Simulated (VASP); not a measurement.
Consider the following.

```xyz
4
Lattice="1.5243 -2.6402 0.0000 1.5243 2.6402 0.0000 0.0000 0.0000 10.0773" Properties=species:S:1:pos:R:3 pbc="T T T"
La     0.0000     0.0000     5.0387
La     0.0000     0.0000     0.0000
La     1.5243     0.8801     2.5193
La     1.5243    -0.8801     7.5580
```

Method: LDA (Ceperley-Alder, Perdew-Zunger), VASP's LDA PAW potentials (set 64) (plane waves; VASP). Settings: 500 eV cut-off, 12×12×3 Γ-centred mesh, first-order Methfessel-Paxton smearing of 0.10 eV, potentials La.

Task: The ions, cell shape and volume at an external pressure of 30.0 GPa are relaxed. What does this cell relax into?

Result: 
```xyz
4
Lattice="1.5397 -2.6669 0.0000 1.5397 2.6669 0.0000 0.0000 0.0000 9.9215" Properties=species:S:1:pos:R:3 pbc="T T T"
La     0.0000     0.0000     4.9608
La     0.0000     0.0000     0.0000
La     1.5397     0.8890     2.4804
La     1.5397    -0.8890     7.4411
```
Space group P6_3/mmc (194), at a tolerance of 0.03 Å.

Task: How do energy and volume change from the first to the last step?

Result: The energy (σ→0) changes by -21.8 meV/atom and the volume by +0.5 %, in 6 ionic steps.

The crystal is the element La in the dhcp structure, its phase at ambient pressure; under strong compression La takes fcc-based structures instead. The starting cell was already compressed to about 30 GPa, so the small rise in volume is a last adjustment and not the response to the pressure. Symmetry was kept, so distortions that lower it aren't found.
